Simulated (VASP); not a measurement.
Data:

```xyz
24
Lattice="8.9159 0.0000 0.0000 0.0000 6.7038 0.0000 0.0000 0.0000 11.5019" Properties=species:S:1:pos:R:3 pbc="T T T"
Ba     7.4959     1.6759    10.4090
Ba     1.4199     5.0278     1.0929
Ba     5.8779     5.0278     4.6580
Ba     3.0380     1.6759     6.8439
Ba     0.1294     1.6759     3.5334
Ba     8.7865     5.0278     7.9685
Ba     4.3286     5.0278     9.2843
Ba     4.5873     1.6759     2.2176
Si     7.1769     3.8482     1.6564
Si     1.7390     2.8556     9.8455
Si     6.1969     2.8556     7.4073
Si     2.7190     3.8482     4.0946
Si     2.7190     6.2075     4.0946
Si     6.1969     0.4963     7.4073
Si     1.7390     0.4963     9.8455
Si     7.1769     6.2075     1.6564
Si     2.6828     5.0278     6.1321
Si     6.2331     1.6759     5.3698
Si     1.7752     1.6759     0.3812
Si     7.1407     5.0278    11.1207
Si     0.7638     5.0278     4.7206
Si     8.1521     1.6759     6.7813
Si     3.6941     1.6759    10.4716
Si     5.2218     5.0278     1.0303
```

Method: LDA (Ceperley-Alder, Perdew-Zunger), VASP's LDA PAW potentials (set 64) (plane waves; VASP 6.6.1). Numerical set-up: LREAL = Auto, 300 eV cut-off, 2×2×1 Γ-centred mesh, Gaussian smearing of 0.010 eV, potentials Ba_sv Si.

At this cut-off the stress carries a Pulay error, which pulls relaxed volumes low.

Give the stress tensor in GPa (positive for a compressed cell).

```
-1.09   0.00   0.00
 0.00  -0.89   0.00
 0.00   0.00  -1.05
```
The pressure is its mean diagonal, -1.01 GPa.

The structure comes from a computed database's BaSi2 entry; how it stands against other phases isn't given here. The cell was not relaxed at this level. The k-mesh is coarse (spacing up to 0.55 per Å, 2π included), so the numbers may not be converged in it.
